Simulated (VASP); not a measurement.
# TlB (F-43m) in VASP: relaxation of cell and atoms with PBE

Aim: the relaxation of cell and atoms of TlB with PBE.

Everything below comes from runs of VASP 6.6.1. Logs are shortened: lines on timing, memory, paths and dates and some standing lists are left out, and cuts for length are marked.

**1. The crystal as given**

It takes space group F-43m (No. 216, cubic). Conventional cell: a = 5.825 Å, b = 5.825 Å, c = 5.825 Å, α = 90.00°, β = 90.00°, γ = 90.00°. Tl (site symmetry -43m) has 4 B at 2.52 Å as nearest neighbours. B (site symmetry -43m) has 4 Tl at 2.52 Å as nearest neighbours.

The cell was built by a generator and needn't be a form met in nature.

**2. Relaxation of cell and atoms, PBE**

Input file INCAR:

```
SYSTEM = TlB
PREC = Accurate
ENCUT = 600
EDIFF = 1E-6
ISMEAR = -1
SIGMA = 0.05
LREAL = .FALSE.
LASPH = .TRUE.
NELM = 60
ALGO = Normal
ISIF = 3
LWAVE = .FALSE.
LCHARG = .FALSE.
GGA = PE
IBRION = 2
NSW = 60
EDIFFG = -0.02
PSTRESS = 0
```

Input file KPOINTS:

```
Automatic mesh
0
G
  8 8 8
  0 0 0
```

Input file POSCAR:

```
TlB
1.0
    0.0000000000      2.9122838200      2.9122838200
    2.9122838200      0.0000000000      2.9122838200
    2.9122838200      2.9122838200      0.0000000000
Tl B
1 1
Direct
    0.7500000000      0.7500000000      0.7500000000
    0.0000000000      0.0000000000      0.0000000000
```

Potentials or basis: VASP PAW PBE potentials, release 64 (Tl_d, B).

Launch:

```
cat potpaw_PBE.64/Tl_d/POTCAR potpaw_PBE.64/B/POTCAR > POTCAR
mpirun -np 1 vasp_std > vasp.out
```

OUTCAR:

```text
SYSTEM = TlB
   PREC = Accurate
   ENCUT = 600
   EDIFF = 1E-6
   ISMEAR = -1
   LREAL = .FALSE.
   LASPH = .TRUE.
   NELM = 60
   ISIF = 3
   GGA = PE
   IBRION = 2
   NSW = 60
   EDIFFG = -0.02
   PSTRESS = 0

 ion  position               nearest neighbor table
   1  0.750  0.750  0.750-   2 2.52   2 2.52   2 2.52   2 2.52
   2  0.000  0.000  0.000-   1 2.52   1 2.52   1 2.52   1 2.52

  LATTYP: Found a face centered cubic cell.
 ALAT       =     5.8245676400

  Lattice vectors:

 A1 = (   0.0000000000,   2.9122838200,   2.9122838200)
 A2 = (   2.9122838200,   0.0000000000,   2.9122838200)
 A3 = (   2.9122838200,   2.9122838200,   0.0000000000)

Analysis of symmetry for initial positions (statically):
=====================================================================
 Subroutine PRICEL returns:
 Original cell was already a primitive cell.

 Routine SETGRP: Setting up the symmetry group for a
 face centered cubic supercell.

 Subroutine GETGRP returns: Found 24 space group operations
 (whereof 24 operations were pure point group operations)
 out of a pool of 48 trial point group operations.

The static configuration has the point symmetry T_d .

Analysis of symmetry for dynamics (positions and initial velocities):
=====================================================================
 Subroutine PRICEL returns:
 Original cell was already a primitive cell.

 Routine SETGRP: Setting up the symmetry group for a
 face centered cubic supercell.

 Subroutine GETGRP returns: Found 24 space group operations
 (whereof 24 operations were pure point group operations)
 out of a pool of 48 trial point group operations.

The dynamic configuration has the point symmetry T_d .

 Subroutine INISYM returns: Found 24 space group operations
 (whereof 24 operations are pure point group operations),
 and found     1 'primitive' translations

----------------------------------------------------------------------------------------

                                     Primitive cell

  volume of cell :      49.4005

  direct lattice vectors                    reciprocal lattice vectors
     0.000000000  2.912283820  2.912283820    -0.171686563  0.171686563  0.171686563
     2.912283820  0.000000000  2.912283820     0.171686563 -0.171686563  0.171686563
     2.912283820  2.912283820  0.000000000     0.171686563  0.171686563 -0.171686563

  length of vectors
     4.118591276  4.118591276  4.118591276     0.297369850  0.297369850  0.297369850

  position of ions in fractional coordinates (direct lattice)
     0.750000000  0.750000000  0.750000000
     0.000000000  0.000000000  0.000000000

  ion indices of the primitive-cell ions
   primitive index   ion index
                 1           1
                 2           2

----------------------------------------------------------------------------------------

 KPOINTS: Automatic mesh

Automatic generation of k-mesh.
 Grid dimensions read from file:
 generate k-points for:    8    8    8

 Generating k-lattice:

  Cartesian coordinates                     Fractional coordinates (reciprocal lattice)
    -0.021460820  0.021460820  0.021460820     0.125000000  0.000000000  0.000000000
     0.021460820 -0.021460820  0.021460820     0.000000000  0.125000000  0.000000000
     0.021460820  0.021460820 -0.021460820     0.000000000  0.000000000  0.125000000

  Length of vectors
     0.037171231  0.037171231  0.037171231

  Shift w.r.t. Gamma in fractional coordinates (k-lattice)
     0.000000000  0.000000000  0.000000000

 Subroutine IBZKPT returns following result:
 ===========================================

 Found     29 irreducible k-points:

 Following reciprocal coordinates:
            Coordinates               Weight
  0.000000  0.000000  0.000000      1.000000
  0.125000  0.000000  0.000000      8.000000
  0.250000  0.000000  0.000000      8.000000
  0.375000  0.000000  0.000000      8.000000
  0.500000  0.000000  0.000000      4.000000
  0.125000  0.125000  0.000000      6.000000
[... 16 lines left out ...]
  0.500000  0.250000  0.125000     48.000000
 -0.375000  0.250000  0.125000     24.000000
 [... further k-points ...]
   k-points           NKPTS =     29   k-points in BZ     NKDIM =     29   number of bands    NBANDS=     12
   number of dos      NEDOS =    301   number of ions     NIONS =      2
   total plane-waves  NPLWV =  46656
   dimension x,y,z NGX =    36 NGY =   36 NGZ =   36
   dimension x,y,z NGXF=    72 NGYF=   72 NGZF=   72
   ions per type =               1   1
   NGX,Y,Z   is equivalent  to a cutoff of  14.53, 14.53, 14.53 a.u.
   NGXF,Y,Z  is equivalent  to a cutoff of  29.06, 29.06, 29.06 a.u.
 SYSTEM =  TlB
   PREC   = accura    normal or accurate (medium, high low for compatibility)
   ISTART =      0    job   : 0-new  1-cont  2-samecut
   ICHARG =      2    charge: 1-file 2-atom 10-const
   ISPIN  =      1    spin polarized calculation?
   LNONCOLLINEAR =      F non collinear calculations
   LSORBIT =      F    spin-orbit coupling
   LASPH  =      T    aspherical Exc in radial PAW
   ENCUT  =  600.0 eV  44.10 Ry    6.64 a.u.   8.23  8.23  8.23*2*pi/ulx,y,z
   NELM   =     60;   NELMIN=  2; NELMDL= -5     # of ELM steps
   EDIFF  = 0.1E-05   stopping-criterion for ELM
   LREAL  =      F    real-space projection
   EDIFFG = -.2E-01   stopping-criterion for IOM
   NSW    =     60    number of steps for IOM
   IBRION =      2    ionic relax: 0-MD 1-quasi-New 2-CG
   NFREE  =      1    steps in history (QN), initial steepest desc. (CG)
   ISIF   =      3    stress and relaxation
   ISYM   =      2    0-nonsym 1-usesym 2-fastsym
   POTIM  = 0.5000    time-step for ionic-motion
   TEBEG  =    0.0;   TEEND  =   0.0 temperature during run
   PSTRESS=    0.0 pullay stress
   NELECT =      16.0000    total number of electrons
   NUPDOWN=      -1.0000    fix difference up-down
   EMIN   =  10.00;   EMAX   =-10.00  energy-range for DOS
   EFERMI =   0.00;   METHOD = LEGACY
   ISMEAR =    -1;   SIGMA  =   0.05  broadening in eV -4-tet -1-fermi 0-gaus
   EFERMI_NEDOS =   21; number of points for ismear=-14 and -15
   IALGO  =     38    algorithm
   IMIX   =      4    mixing-type and parameters
     AMIX     =   0.40;   BMIX     =  1.00
     AMIX_MAG =   1.60;   BMIX_MAG =  1.00
  volume/ion in A,a.u.               =      24.70       166.69
  Fermi-wavevector in a.u.,A,eV,Ry     =   1.124271  2.124565 17.197573  1.263986
  Thomas-Fermi vector in A             =   2.260942
   LORBIT       =      0    0 simple, 1 ext, 2 COOP (PROOUT), +10 PAW based schemes
   GGA     = PE    functional components
   LHFCALC =     F    Hartree Fock is set to
   AEXX    =    0.0000 exact exchange contribution
   IVDW    =     0    specifies the selected vdW correction
   LEPSILON=     F    determine dielectric tensor
   LRPA    =     F    only Hartree local field effects (RPA)
 conjugate gradient relaxation of ions
 non-spin polarized calculation
  energy-cutoff  :      600.00
  volume of cell :       49.40
 maximum number of plane-waves:      1676
 NGX is ok and might be reduce to    36
   NGX = 17   NGY = 17   NGZ = 17

--------------------------------------- Ionic step        1  -------------------------------------------

 number of electron      16.0000000 magnetization

 Free energy of the ion-electron system (eV)
  ---------------------------------------------------
  ext. energy  EPLUGINS =         0.00000000
  ---------------------------------------------------
  free energy    TOTEN  =        -5.74312381 eV

  energy without entropy =       -5.73088636  energy(sigma->0) =       -5.73700509

 E-fermi :   3.0516     XC(G=0):  -9.0148

 val. band max:        2.9598057831   @ k =  -0.3750   0.1250   0.0000
 cond. band min:       3.0934721121   @ k =   0.5000   0.1250   0.0000
 fundamental gap:      0.1336663290
 Fermi energy:         3.0516330215

 k-point     1 :       0.0000    0.0000    0.0000
  band No.  band energies     occupation
      1      -7.9547      2.00000
      2      -7.9547      2.00000
      3      -7.9547      2.00000
      4      -7.7260      2.00000
      5      -7.7260      2.00000
      6      -6.2901      2.00000
      7       5.0682      0.00000
      8       5.1126      0.00000
      9       5.1126      0.00000
     10       5.1126      0.00000
     11       9.1754      0.00000
     12       9.1754      0.00000

 k-point     2 :       0.1250    0.0000    0.0000
  band No.  band energies     occupation
      1      -7.9728      2.00000
      2      -7.9401      2.00000
      3      -7.9401      2.00000
      4      -7.7264      2.00000
      5      -7.7264      2.00000
      6      -6.0835      2.00000
      7       3.4730      0.00044
      8       4.9041      0.00000
      9       4.9041      0.00000
     10       5.9580      0.00000
     11       8.8893      0.00000
     12       9.4371      0.00000
[... 424 lines left out ...]
 POSITION                                       TOTAL-FORCE (eV/Angst)
 -----------------------------------------------------------------------------------
      4.11782      4.11782      4.11782         0.000000      0.000000      0.000000
      0.00000      0.00000      0.00000        -0.000000     -0.000000     -0.000000
 -----------------------------------------------------------------------------------
    total drift:                               -0.000000     -0.000000     -0.000000

  FREE ENERGIE OF THE ION-ELECTRON SYSTEM (eV)
  ---------------------------------------------------
  free  energy   TOTEN  =        -5.9387441021 eV

  energy  without entropy=       -5.9272790634  energy(sigma->0) =       -5.93301158

--------------------------------------- Ionic step        4  -------------------------------------------

 number of electron      16.0000002 magnetization

 Free energy of the ion-electron system (eV)
  ---------------------------------------------------
  ext. energy  EPLUGINS =         0.00000000
  ---------------------------------------------------
  free energy    TOTEN  =        -5.93883950 eV

  energy without entropy =       -5.92723255  energy(sigma->0) =       -5.93303603

 E-fermi :   4.5504     XC(G=0):  -9.8308

 val. band max:        4.5070882452   @ k =  -0.3750   0.1250   0.0000
 cond. band min:       4.5846102186   @ k =   0.5000   0.2500   0.0000
 fundamental gap:      0.0775219735
 Fermi energy:         4.5503900973

 k-point     1 :       0.0000    0.0000    0.0000
  band No.  band energies     occupation
      1      -6.7705      2.00000
      2      -6.7705      2.00000
      3      -6.7705      2.00000
      4      -6.3920      2.00000
      5      -6.3920      2.00000
      6      -5.8644      2.00000
      7       7.0664      0.00000
      8       7.0664      0.00000
      9       7.0664      0.00000
     10       7.9551      0.00000
     11      11.4270      0.00000
     12      11.4270      0.00000

 k-point     2 :       0.1250    0.0000    0.0000
  band No.  band energies     occupation
      1      -6.8116      2.00000
      2      -6.7462      2.00000
      3      -6.7462      2.00000
      4      -6.3933      2.00000
      5      -6.3933      2.00000
      6      -5.6015      2.00000
      7       5.5443      0.00000
      8       6.7982      0.00000
      9       6.7982      0.00000
     10       8.5514      0.00000
     11      11.1093      0.00000
     12      11.7464      0.00000
[... 352 lines left out ...]
 POSITION                                       TOTAL-FORCE (eV/Angst)
 -----------------------------------------------------------------------------------
      4.11188      4.11188      4.11188        -0.000000     -0.000000     -0.000000
      5.48251      5.48251      5.48251         0.000000      0.000000      0.000000
 -----------------------------------------------------------------------------------
    total drift:                               -0.000000     -0.000000     -0.000000

  FREE ENERGIE OF THE ION-ELECTRON SYSTEM (eV)
  ---------------------------------------------------
  free  energy   TOTEN  =        -5.9388395038 eV

  energy  without entropy=       -5.9272325529  energy(sigma->0) =       -5.93303603

 reached required accuracy - stopping structural energy minimisation
```

Wall time 59 s (1 thread of Intel Xeon 6975P-C (Granite Rapids), shared host); peak memory 0.22 GiB.

What came out:

```
Free energy                            : -5.9388 eV
Relaxed volume                         : 20.60 Å³/atom
Relaxed cell                           : a = 3.877 Å, b = 3.877 Å, c = 3.877 Å, α = 60.00°, β = 60.00°, γ = 60.00°
Space group after relaxing (to 0.05 Å) : F-43m (No. 216)
Energy gained by relaxing              : 97.9 meV/atom
Ionic steps                            : 4
Pressure after relaxing                : 0.1 GPa
Band gap on the k mesh                 : none (metal or under the smearing width)
```

The path:
| step | energy change (eV) | largest force (eV/Å) | pressure (GPa) | volume (Å³) |
| --- | --- | --- | --- | --- |
| 1 | 0.0000 | 0.0000 | -6.41 | 49.40 |
| 2 | -0.1877 | 0.0000 | -1.70 | 42.67 |
| 3 | -0.1956 | 0.0000 | -0.22 | 41.38 |
| 4 | -0.1957 | 0.0000 | 0.06 | 41.20 |

Final structure:
```
Tl B
1.0
     0.00000    2.74125    2.74125
     2.74125    0.00000    2.74125
     2.74125    2.74125    0.00000
Tl B
1 1
Cartesian
  4.1119 4.1119 4.1119
  5.4825 5.4825 5.4825
```

Caveat: the volume moved by over 15 % at a fixed basis, so the end points are rough.

**3. For comparison**

An earlier run on the cell as given: functional PBE; potentials or basis VASP PAW PBE potentials, release 64 (Tl_d, B); cutoff 520 eV; k mesh 8 × 8 × 8; occupations fermi-dirac, width 0.05 eV; no spin polarisation.

* Pressure: -6.4 GPa
* Band gap on the k mesh: none (metal or under the smearing width)
